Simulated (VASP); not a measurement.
All values below come from PBEsol GGA, VASP's PBE PAW potentials (set 64) (plane waves; VASP).

VASP ran on this input.

### INCAR
```
# general
SYSTEM =Mn3Si
PREC   =Accurate
ENCUT  =400   # plane-wave cut-off (eV)
LREAL  =.FALSE.
LASPH  =.TRUE.   # aspherical one-centre terms
ICHARG =11   # fixed density

# electronic loop
EDIFF  =1E-7
NELM   =100   # most electronic steps
ALGO   =Normal   # blocked Davidson
LMAXMIX=4   # l cut-off of mixed one-centre charges

# smearing
ISMEAR =0
SIGMA  =0.05   # width (eV)

# functional
GGA    =PS

# spin
ISPIN  =2
MAGMOM =0.0 2.2 2*-0.6

# output
LWAVE  =.FALSE.
LCHARG =.FALSE.
LORBIT =11   # lm-projected
```

### POSCAR
```
Mn3Si
1
    0.0000000000     2.7789024650     2.7789024650
    2.7789024650    -0.0000000000     2.7789024650
    2.7789024650     2.7789024650    -0.0000000000
Si Mn
1 3
Direct
  0.0000000000   0.0000000000   0.0000000000
  0.5000000000   0.5000000000   0.5000000000
  0.2500000000   0.2500000000   0.2500000000
  0.7500000000   0.7500000000   0.7500000000
```

KPOINTS:
```
k-points along high-symmetry lines
15
Line-mode
Reciprocal
  0.000000   0.000000   0.000000 ! GAMMA
  0.500000   0.000000   0.500000 ! X

  0.500000   0.000000   0.500000 ! X
  0.625000   0.250000   0.625000 ! U

  0.375000   0.375000   0.750000 ! K
  0.000000   0.000000   0.000000 ! GAMMA

  0.000000   0.000000   0.000000 ! GAMMA
  0.500000   0.500000   0.500000 ! L

  0.500000   0.500000   0.500000 ! L
  0.500000   0.250000   0.750000 ! W

  0.500000   0.250000   0.750000 ! W
  0.500000   0.000000   0.500000 ! X
```

POTCAR, in this order: Si Mn_pv (PBE.64 set). Program: vasp_std. Read from the step before: CHGCAR.

The run wrote:

### OUTCAR
```
 ion  position               nearest neighbor table
   1  0.000  0.000  0.000-   4 2.41   4 2.41   4 2.41   3 2.41   4 2.41   3 2.41   3 2.41   3 2.41
                             2 2.78   2 2.78   2 2.78   2 2.78   2 2.78   2 2.78
   2  0.500  0.500  0.500-   3 2.41   3 2.41   3 2.41   3 2.41   4 2.41   4 2.41   4 2.41   4 2.41
                             1 2.78   1 2.78   1 2.78   1 2.78   1 2.78   1 2.78
   3  0.250  0.250  0.250-   1 2.41   1 2.41   1 2.41   1 2.41   2 2.41   2 2.41   2 2.41   2 2.41
                             4 2.78   4 2.78   4 2.78   4 2.78   4 2.78   4 2.78
   4  0.750  0.750  0.750-   2 2.41   2 2.41   2 2.41   1 2.41   2 2.41   1 2.41   1 2.41   1 2.41
                             3 2.78   3 2.78   3 2.78   3 2.78   3 2.78   3 2.78
  LATTYP: Found a face centered cubic cell.
 ALAT       =     5.5578049300
 Subroutine PRICEL returns:
 Original cell was already a primitive cell.
 Subroutine GETGRP returns: Found 48 space group operations
The static configuration has the point symmetry O_h .
The dynamic configuration has the point symmetry O_h .
The overall configuration has the point symmetry O_h .
 Subroutine INISYM returns: Found 48 space group operations
   k-points           NKPTS =     90   k-points in BZ     NKDIM =     90   number of bands    NBANDS=     26
   number of dos      NEDOS =    301   number of ions     NIONS =      4
   total plane-waves  NPLWV =  21952
   dimension x,y,z NGX =    28 NGY =   28 NGZ =   28
   dimension x,y,z NGXF=    56 NGYF=   56 NGZF=   56
   ions per type =               1   3
   PREC   = accura    normal or accurate (medium, high low for compatibility)
   ISTART =      0    job   : 0-new  1-cont  2-samecut
   ICHARG =     11    charge: 1-file 2-atom 10-const
   ISPIN  =      2    spin polarized calculation?
   LNONCOLLINEAR =      F non collinear calculations
   LSORBIT =      F    spin-orbit coupling
   INIWAV =      1    electr: 0-lowe 1-rand  2-diag
   ENCUT  =  400.0 eV  29.40 Ry    5.42 a.u.   6.41  6.41  6.41*2*pi/ulx,y,z
   NELM   =    100;   NELMIN=  2; NELMDL= -5     # of ELM steps
   EDIFF  = 0.1E-06   stopping-criterion for ELM
   LREAL  =      F    real-space projection
   NLSPLINE    = F    spline interpolate recip. space projectors
   LMAXMIX     =    4 max onsite mixed and CHGCAR
   VOSKOWN=      0    Vosko Wilk Nusair interpolation
   EDIFFG = 0.1E-05   stopping-criterion for IOM
   NSW    =      0    number of steps for IOM
   NBLOCK =      1;   KBLOCK =      1    inner block; outer block
   IBRION =     -1    ionic relax: 0-MD 1-quasi-New 2-CG
   NFREE  =      0    steps in history (QN), initial steepest desc. (CG)
   ISIF   =      2    stress and relaxation
   ISYM   =      2    0-nonsym 1-usesym 2-fastsym
   TEIN   =    0.0    initial temperature
   TEBEG  =    0.0;   TEEND  =   0.0 temperature during run
   SMASS  =  -3.00    Nose mass-parameter (am)
   PSTRESS=    0.0 pullay stress
   NELECT =      43.0000    total number of electrons
   EFERMI =   0.00;   METHOD = LEGACY
   ISMEAR =     0;   SIGMA  =   0.05  broadening in eV -4-tet -1-fermi 0-gaus
   IALGO  =     38    algorithm
   LDIAG  =      T    sub-space diagonalisation (order eigenvalues)
   IMIX   =      4    mixing-type and parameters
     AMIX     =   0.40;   BMIX     =  1.00
     AMIX_MAG =   1.60;   BMIX_MAG =  1.00
     AMIN     =   0.10
   GGA     = PS    functional components
   VOSKOWN =     0    Vosko Wilk Nusair interpolation
   LHFCALC =     F    Hartree Fock is set to
   LHFONE  =     F    Hartree Fock one center treatment
   AEXX    =    0.0000 exact exchange contribution
   IVDW    =     0    specifies the selected vdW correction
   LEPSILON=     F    determine dielectric tensor
   LRPA    =     F    only Hartree local field effects (RPA)
  energy-cutoff  :      400.00
  volume of cell :       42.92
      direct lattice vectors                 reciprocal lattice vectors
     0.000000000  2.778902465  2.778902465    -0.179927150  0.179927150  0.179927150
     2.778902465  0.000000000  2.778902465     0.179927150 -0.179927150  0.179927150
     2.778902465  2.778902465  0.000000000     0.179927150  0.179927150 -0.179927150
 k-point     1 :   0.0000 0.0000 0.0000  plane waves:     749
 k-point     2 :   0.0357 0.0000 0.0357  plane waves:     761
 k-point     3 :   0.0714 0.0000 0.0714  plane waves:     773
...
```

File OSZICAR:
```
       N       E                     dE             d eps       ncg     rms          rms(c)
DAV:   1     0.421119896010E+03    0.42112E+03   -0.22375E+04  9720   0.185E+03
DAV:   2    -0.948296428512E+01   -0.43060E+03   -0.42311E+03  9390   0.533E+02
DAV:   3    -0.351837794548E+02   -0.25701E+02   -0.24730E+02 11024   0.138E+02
DAV:   4    -0.358123735721E+02   -0.62859E+00   -0.61578E+00 10428   0.218E+01
DAV:   5    -0.358266784461E+02   -0.14305E-01   -0.14290E-01 11356   0.341E+00
DAV:   6    -0.358271240214E+02   -0.44558E-03   -0.44551E-03 10932   0.590E-01
DAV:   7    -0.358271465903E+02   -0.22569E-04   -0.22569E-04 12264   0.124E-01
DAV:   8    -0.358271474409E+02   -0.85059E-06   -0.84974E-06 11006   0.206E-02
DAV:   9    -0.358271474863E+02   -0.45358E-07   -0.44105E-07  8596   0.404E-03
   1 F= -.35827147E+02 E0= -.35824237E+02  d E =-.582014E-02  mag=     1.0370
```

### OUTCAR
```



 magnetization (x)

# of ion       s       p       d       tot
------------------------------------------
    1        0.023   0.020   0.000   0.042
    2        0.019   0.029   2.265   2.314
    3       -0.005  -0.017  -0.597  -0.619
    4       -0.005  -0.017  -0.597  -0.619
--------------------------------------------------
tot          0.032   0.015   1.071   1.119
```
(Selected blocks of OUTCAR.)

**OUTCAR**
```
 val. band max:       11.4803752998   @ k =   0.3214   0.0000   0.3214

 cond. band min:      11.4848561048   @ k =   0.2857   0.0000   0.2857



 spin component 1

 k-point     1 :       0.0000    0.0000    0.0000
  band No.  band energies     occupation
      1     -37.7327      1.00000
      2     -37.7326      1.00000
      3     -37.7326      1.00000
      4     -36.0274      1.00000
      5     -36.0274      1.00000
      6     -36.0274      1.00000
      7     -35.8924      1.00000
      8     -35.8924      1.00000
      9     -35.8924      1.00000
     10      -0.1696      1.00000
     11       7.0623      1.00000
     12       7.0623      1.00000
     13       7.3352      1.00000
     14       7.3352      1.00000
     15       7.3352      1.00000
     16       8.6417      1.00000
     17       8.6418      1.00000
     18       8.6418      1.00000
     19      11.3364      0.99998
     20      11.3364      0.99998
     21      12.0419      0.00000
     22      12.0419      0.00000
     23      12.0419      0.00000
     24      12.7008      0.00000
     25      12.7008      0.00000
     26      15.6875      0.00000

 k-point     2 :       0.0357    0.0000    0.0357
  band No.  band energies     occupation
      1     -37.7330      1.00000
      2     -37.7330      1.00000
      3     -37.7328      1.00000
      4     -36.0272      1.00000
      5     -36.0272      1.00000
      6     -36.0264      1.00000
      7     -35.8945      1.00000
      8     -35.8924      1.00000
      9     -35.8924      1.00000
     10      -0.1448      1.00000
     11       6.9515      1.00000
     12       7.0757      1.00000
     13       7.3467      1.00000
     14       7.3467      1.00000
     15       7.4227      1.00000
     16       8.6249      1.00000
     17       8.6445      1.00000
     18       8.6446      1.00000
     19      11.3243      1.00000
     20      11.3400      0.99997
     21      12.0116      0.00000
...
```

The density is held fixed in this step, so its total energy and stress have no physical meaning. The moments are summed over the k-points of the band path, not a uniform mesh, so they are only rough. The run is a metal: the "val. band max" and "cond. band min" are just the levels next to the Fermi level, not the edges of a gap.

The magnetic order is a collinear ferrimagnet in the primitive cell. Real Mn3Si orders at low temperature as an incommensurate antiferromagnetic spiral, which this cell can't hold.

The structure comes from a measured Mn3Si entry (Fm-3m) of the Crystallography Open Database, whose conditions weren't checked. It was relaxed first, which changed the volume by -8 %.
